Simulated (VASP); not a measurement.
# Lu2PN (CuAu-ordered zincblende type (invented)) (P-4m2) in VASP: single point with PBE

Aim: the single point of Lu2PN (CuAu-ordered zincblende type (invented)) with PBE.

All numbers are computed with VASP 6.6.1; they aren't measurements. Logs are shortened: lines on timing, memory, paths and dates and some standing lists are left out, and cuts for length are marked.

## (1) The cell of the first run

It takes space group P-4m2 (No. 115, tetragonal). Conventional cell: a = 3.991 Å, b = 3.991 Å, c = 5.514 Å, α = 90.00°, β = 90.00°, γ = 90.00°. Within 3.0 Å of N (site symmetry -4m2) lie 4 Lu at 2.27 Å. Within 3.4 Å of P (site symmetry -4m2) lie 4 Lu at 2.61 Å. Lu (site symmetry 2mm) has 2 N at 2.27 Å and 2 P at 2.61 Å within 3.0 Å.

## (2) Single point, PBE (strain zz of -0.005, then relaxed in part)

INCAR reads:

```
SYSTEM = Lu2PN
PREC     = Accurate       ! precision mode
ENCUT    = 520            ! plane-wave cutoff, eV
EDIFF    = 1E-6           ! SCF threshold, eV
ISMEAR   = 0              ! smearing method
SIGMA    = 0.01           ! smearing width, eV
LREAL    = .FALSE.        ! projectors in reciprocal space
LASPH    = .TRUE.         ! aspherical terms in the spheres
NELM     = 100            ! most SCF steps
ALGO     = Normal         ! electronic algorithm
ISIF     = 2              ! what is computed and relaxed
LWAVE    = .FALSE.        ! write WAVECAR
LCHARG   = .FALSE.        ! write CHGCAR
GGA      = PE             ! functional
NBANDS   = 38             ! bands
```

KPOINTS reads:

```
regular mesh
0
G
  8 8 6
  0 0 0
```

POSCAR reads:

```
Lu2PN
1.0
    3.9910995281      0.0000000000      0.0000000000
    0.0000000000      3.9910995281      0.0000000000
    0.0000000000      0.0000000000      5.5138230439
N P Lu
1 1 2
Direct
    0.0000000000      0.0000000000      0.0000000000
    0.5000000000      0.5000000000      0.5000000000
    0.0000000000      0.5000000000      0.1946996116
    0.5000000000      0.0000000000      0.8053003884
```

Potentials or basis: VASP PAW PBE potentials, release 64 (N, P, Lu).

Command:

```
> cat potpaw_PBE.64/N/POTCAR potpaw_PBE.64/P/POTCAR potpaw_PBE.64/Lu/POTCAR > POTCAR
> mpirun -np 1 vasp_std > vasp.out
```

OUTCAR:

```text
SYSTEM = Lu2PN
   PREC = Accurate
   ENCUT = 520
   EDIFF = 1E-6
   ISMEAR = 0
   LREAL = .FALSE.
   LASPH = .TRUE.
   NELM = 100
   ISIF = 2
   GGA = PE

 ion  position               nearest neighbor table
   1  0.000  0.000  0.000-   3 2.27   4 2.27   3 2.27   4 2.27
   2  0.500  0.500  0.500-   3 2.61   4 2.61   4 2.61   3 2.61
   3  0.000  0.500  0.195-   1 2.27   1 2.27   2 2.61   2 2.61   4 3.55   4 3.55   4 3.55   4 3.55

   4  0.500  0.000  0.805-   1 2.27   1 2.27   2 2.61   2 2.61   3 3.55   3 3.55   3 3.55   3 3.55

  LATTYP: Found a simple tetragonal cell.
 ALAT       =     3.9910995281
 C/A-ratio  =     1.3815298278

  Lattice vectors:

 A1 = (   3.9910995281,   0.0000000000,   0.0000000000)
 A2 = (   0.0000000000,   3.9910995281,   0.0000000000)
 A3 = (   0.0000000000,   0.0000000000,   5.5138230439)

Analysis of symmetry for initial positions (statically):
=====================================================================
 Subroutine PRICEL returns:
 Original cell was already a primitive cell.

 Routine SETGRP: Setting up the symmetry group for a
 simple tetragonal supercell.

 Subroutine GETGRP returns: Found  8 space group operations
 (whereof  8 operations were pure point group operations)
 out of a pool of 16 trial point group operations.

The static configuration has the point symmetry D_2d.

Analysis of symmetry for dynamics (positions and initial velocities):
=====================================================================
 Subroutine PRICEL returns:
 Original cell was already a primitive cell.

 Routine SETGRP: Setting up the symmetry group for a
 simple tetragonal supercell.

 Subroutine GETGRP returns: Found  8 space group operations
 (whereof  8 operations were pure point group operations)
 out of a pool of 16 trial point group operations.

The dynamic configuration has the point symmetry D_2d.

 Subroutine INISYM returns: Found  8 space group operations
 (whereof  8 operations are pure point group operations),
 and found     1 'primitive' translations

----------------------------------------------------------------------------------------

                                     Primitive cell

  volume of cell :      87.8290

  direct lattice vectors                    reciprocal lattice vectors
     3.991099528  0.000000000  0.000000000     0.250557520  0.000000000  0.000000000
     0.000000000  3.991099528  0.000000000     0.000000000  0.250557520  0.000000000
     0.000000000  0.000000000  5.513823044     0.000000000  0.000000000  0.181362367

  length of vectors
     3.991099528  3.991099528  5.513823044     0.250557520  0.250557520  0.181362367

  position of ions in fractional coordinates (direct lattice)
     0.000000000  0.000000000  0.000000000
     0.500000000  0.500000000  0.500000000
     0.000000000  0.500000000  0.194699612
     0.500000000  0.000000000  0.805300388

  ion indices of the primitive-cell ions
   primitive index   ion index
                 1           1
                 2           2
                 3           3
                 4           4

----------------------------------------------------------------------------------------

 KPOINTS: regular mesh

Automatic generation of k-mesh.
 Grid dimensions read from file:
 generate k-points for:    8    8    6

 Generating k-lattice:

  Cartesian coordinates                     Fractional coordinates (reciprocal lattice)
     0.031319690  0.000000000  0.000000000     0.125000000  0.000000000  0.000000000
     0.000000000  0.031319690  0.000000000     0.000000000  0.125000000  0.000000000
     0.000000000  0.000000000  0.030227061     0.000000000  0.000000000  0.166666667

  Length of vectors
     0.031319690  0.031319690  0.030227061

  Shift w.r.t. Gamma in fractional coordinates (k-lattice)
     0.000000000  0.000000000  0.000000000

 Subroutine IBZKPT returns following result:
 ===========================================

 Found     60 irreducible k-points:

 Following reciprocal coordinates:
            Coordinates               Weight
  0.000000  0.000000  0.000000      1.000000
  0.125000  0.000000  0.000000      4.000000
  0.250000  0.000000  0.000000      4.000000
  0.375000  0.000000  0.000000      4.000000
  0.500000  0.000000  0.000000      2.000000
  0.125000  0.125000  0.000000      4.000000
[... 16 lines left out ...]
  0.375000  0.125000  0.166667     16.000000
  0.500000  0.125000  0.166667      8.000000
 [... further k-points ...]
   k-points           NKPTS =     60   k-points in BZ     NKDIM =     60   number of bands    NBANDS=     38
   number of dos      NEDOS =    301   number of ions     NIONS =      4
   total plane-waves  NPLWV =  37800
   dimension x,y,z NGX =    30 NGY =   30 NGZ =   42
   dimension x,y,z NGXF=    60 NGYF=   60 NGZF=   84
   ions per type =               1   1   2
   NGX,Y,Z   is equivalent  to a cutoff of  12.50, 12.50, 12.66 a.u.
   NGXF,Y,Z  is equivalent  to a cutoff of  24.99, 24.99, 25.33 a.u.
 SYSTEM =  Lu2PN
   PREC   = accura    normal or accurate (medium, high low for compatibility)
   ISTART =      0    job   : 0-new  1-cont  2-samecut
   ICHARG =      2    charge: 1-file 2-atom 10-const
   ISPIN  =      1    spin polarized calculation?
   LNONCOLLINEAR =      F non collinear calculations
   LSORBIT =      F    spin-orbit coupling
   LASPH  =      T    aspherical Exc in radial PAW
   ENCUT  =  520.0 eV  38.22 Ry    6.18 a.u.   7.42  7.42 10.25*2*pi/ulx,y,z
   NELM   =    100;   NELMIN=  2; NELMDL= -5     # of ELM steps
   EDIFF  = 0.1E-05   stopping-criterion for ELM
   LREAL  =      F    real-space projection
   EDIFFG = 0.1E-04   stopping-criterion for IOM
   NSW    =      0    number of steps for IOM
   IBRION =     -1    ionic relax: 0-MD 1-quasi-New 2-CG
   NFREE  =      0    steps in history (QN), initial steepest desc. (CG)
   ISIF   =      2    stress and relaxation
   ISYM   =      2    0-nonsym 1-usesym 2-fastsym
   POTIM  = 0.5000    time-step for ionic-motion
   TEBEG  =    0.0;   TEEND  =   0.0 temperature during run
   PSTRESS=    0.0 pullay stress
   NELECT =      60.0000    total number of electrons
   NUPDOWN=      -1.0000    fix difference up-down
   EMIN   =  10.00;   EMAX   =-10.00  energy-range for DOS
   EFERMI =   0.00;   METHOD = LEGACY
   ISMEAR =     0;   SIGMA  =   0.01  broadening in eV -4-tet -1-fermi 0-gaus
   EFERMI_NEDOS =   21; number of points for ismear=-14 and -15
   IALGO  =     38    algorithm
   IMIX   =      4    mixing-type and parameters
     AMIX     =   0.40;   BMIX     =  1.00
     AMIX_MAG =   1.60;   BMIX_MAG =  1.00
  volume/ion in A,a.u.               =      21.96       148.17
  Fermi-wavevector in a.u.,A,eV,Ry     =   1.441825  2.724654 28.284605  2.078860
  Thomas-Fermi vector in A             =   2.560414
   LORBIT       =      0    0 simple, 1 ext, 2 COOP (PROOUT), +10 PAW based schemes
   GGA     = PE    functional components
   LHFCALC =     F    Hartree Fock is set to
   AEXX    =    0.0000 exact exchange contribution
   IVDW    =     0    specifies the selected vdW correction
   LEPSILON=     F    determine dielectric tensor
   LRPA    =     F    only Hartree local field effects (RPA)
 non-spin polarized calculation
 Gauss-broadening in eV      SIGMA  =   0.01
  energy-cutoff  :      520.00
  volume of cell :       87.83
 maximum number of plane-waves:      2405
 NGX is ok and might be reduce to    30
   NGX = 15   NGY = 15   NGZ = 21

 number of electron      60.0000008 magnetization

 Free energy of the ion-electron system (eV)
  ---------------------------------------------------
  ext. energy  EPLUGINS =         0.00000000
  ---------------------------------------------------
  free energy    TOTEN  =       -27.47580021 eV

  energy without entropy =      -27.47580021  energy(sigma->0) =      -27.47580021

 E-fermi :   1.8986     XC(G=0): -10.0752

 val. band max:        1.7404004712   @ k =   0.5000   0.0000   0.0000
 cond. band min:       2.1345733517   @ k =   0.0000   0.0000   0.0000
 fundamental gap:      0.3941728804
 Fermi energy:         1.8985978336

 k-point     1 :       0.0000    0.0000    0.0000
  band No.  band energies     occupation
      1     -53.0633      2.00000
      2     -53.0474      2.00000
      3     -23.9303      2.00000
      4     -23.9020      2.00000
      5     -23.9020      2.00000
      6     -23.7250      2.00000
[... 30 lines left out ...]
     37       7.4074      0.00000
     38       8.0612      0.00000

 k-point     2 :       0.1250    0.0000    0.0000
  band No.  band energies     occupation
      1     -53.0625      2.00000
      2     -53.0478      2.00000
      3     -23.9296      2.00000
      4     -23.9112      2.00000
      5     -23.8993      2.00000
      6     -23.7304      2.00000
[... 30 lines left out ...]
     37       7.4868      0.00000
     38       8.3571      0.00000

 k-point     3 :       0.2500    0.0000    0.0000
  band No.  band energies     occupation
      1     -53.0603      2.00000
      2     -53.0490      2.00000
      3     -23.9525      2.00000
      4     -23.9070      2.00000
      5     -23.8926      2.00000
      6     -23.7496      2.00000
[... 30 lines left out ...]
     37       8.1086      0.00000
     38       8.8005      0.00000

 k-point     4 :       0.3750    0.0000    0.0000
  band No.  band energies     occupation
      1     -53.0572      2.00000
      2     -53.0510      2.00000
      3     -23.9814      2.00000
      4     -23.8944      2.00000
      5     -23.8857      2.00000
      6     -23.7765      2.00000
[... 30 lines left out ...]
     37       8.2155      0.00000
     38       8.7060      0.00000
[... 703 lines left out ...]
      4     -23.9068      2.00000
      5     -23.8912      2.00000
      6     -23.7544      2.00000
[... 30 lines left out ...]
     37       8.3964      0.00000
     38       8.5970      0.00000

 k-point    23 :       0.3750    0.1250    0.1667
  band No.  band energies     occupation
      1     -53.0567      2.00000
      2     -53.0511      2.00000
      3     -23.9885      2.00000
      4     -23.8961      2.00000
      5     -23.8872      2.00000
      6     -23.7747      2.00000
[... 30 lines left out ...]
     37       8.0551      0.00000
     38       8.7606      0.00000

 k-point    24 :       0.5000    0.1250    0.1667
  band No.  band energies     occupation
      1     -53.0537      2.00000
      2     -53.0536      2.00000
      3     -24.0008      2.00000
      4     -23.8894      2.00000
      5     -23.8886      2.00000
      6     -23.7838      2.00000
[... 30 lines left out ...]
     37       8.0614      0.00000
     38       8.8821      0.00000

 [... further k-points ...]

------------------------ aborting loop because EDIFF is reached ----------------------------------------

  FORCE on cell =-STRESS in cart. coord.  units (eV):
  Direction    XX          YY          ZZ          XY          YZ          ZX
  --------------------------------------------------------------------------------------
  -------------------------------------------------------------------------------------
  Total        0.4854504      0.4854504      0.4500590      0.0000000     -0.0000000      0.0000000
  in kB        8.8555901      8.8555901      8.2099802      0.0000000     -0.0000000      0.0000000
  external PRESSURE =       8.6403868 kB  Pullay stress =       0.0000000 kB

 VOLUME and BASIS-vectors are now :
 -----------------------------------------------------------------------------
  energy-cutoff  :      520.00
  volume of cell :       87.83
      direct lattice vectors                 reciprocal lattice vectors
     3.991099528  0.000000000  0.000000000     0.250557520  0.000000000  0.000000000
     0.000000000  3.991099528  0.000000000     0.000000000  0.250557520  0.000000000
     0.000000000  0.000000000  5.513823044     0.000000000  0.000000000  0.181362367

 POSITION                                       TOTAL-FORCE (eV/Angst)
 -----------------------------------------------------------------------------------
      0.00000      0.00000      0.00000         0.000000      0.000000      0.000000
      1.99555      1.99555      2.75691         0.000000     -0.000000      0.000000
      0.00000      1.99555      1.07354         0.000000      0.000000      0.027547
      1.99555      0.00000      4.44028         0.000000      0.000000     -0.027547
 -----------------------------------------------------------------------------------
    total drift:                                0.000000      0.000000      0.000000

  FREE ENERGIE OF THE ION-ELECTRON SYSTEM (eV)
  ---------------------------------------------------
  free  energy   TOTEN  =       -27.4758002099 eV

  energy  without entropy=      -27.4758002099  energy(sigma->0) =      -27.47580021
```

Wall time 97 s (1 thread of Intel Xeon 6975P-C (Granite Rapids), shared host); peak memory 0.31 GiB.

What came out:

```yaml
Free_energy: -27.4758 eV
Pressure: 0.9 GPa
Largest_force: 0.028 eV/Å
Band_gap_on_the_k_mesh: 0.39 eV (least direct gap 0.43 eV)
```

Forces on the atoms (eV/Å):
```
N    0.000  0.000  0.000
P    0.000  0.000  0.000
Lu   0.000  0.000  0.028
Lu   0.000  0.000 -0.028
```

Caveat: the cell differs from its parent crystal (strain zz of -0.005, then relaxed in part); spin-orbit coupling is left out, which moves the levels of the heavy elements.
